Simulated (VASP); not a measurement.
Data:

```
AlPd
1.0
    0.00000     3.00222     3.00222
    3.00222     0.00000     3.00222
    3.00222     3.00222     0.00000
Pd Al
1 1
Direct
  0.00000   0.00000   0.00000
  0.25000   0.25000   0.25000
```

Computed with r2SCAN meta-GGA, VASP's PBE PAW potentials (set 64) (plane waves; VASP). Numerical set-up: 400 eV cut-off, 10×10×10 Γ-centred mesh, first-order Methfessel-Paxton smearing of 0.10 eV, potentials Pd Al.

Energy and stress use the plane-wave basis of the starting cell.

### Question
The ions, cell shape and volume are relaxed. Give the cell that the relaxation ends in.

### Answer

```
AlPd
1.0
    0.00000     2.78055     2.78055
    2.78055     0.00000     2.78055
    2.78055     2.78055     0.00000
Pd Al
1 1
Direct
  0.00000   0.00000   0.00000
  0.25000   0.25000   0.25000
```
Space group F-43m (216), at a tolerance of 0.03 Å.

### Question
How do energy and volume change from the first to the last step?

### Answer
The energy (σ→0) changes by -220.1 meV/atom and the volume by -20.6 %, in 3 ionic steps.

The structure was generated: PdAl was put into the zinc blende type (F-43m), which need not be its known phase. This run relaxes it. Symmetry was kept, so distortions that lower it aren't found. The electron count is odd and the run is not spin-polarised, which forces a metal.
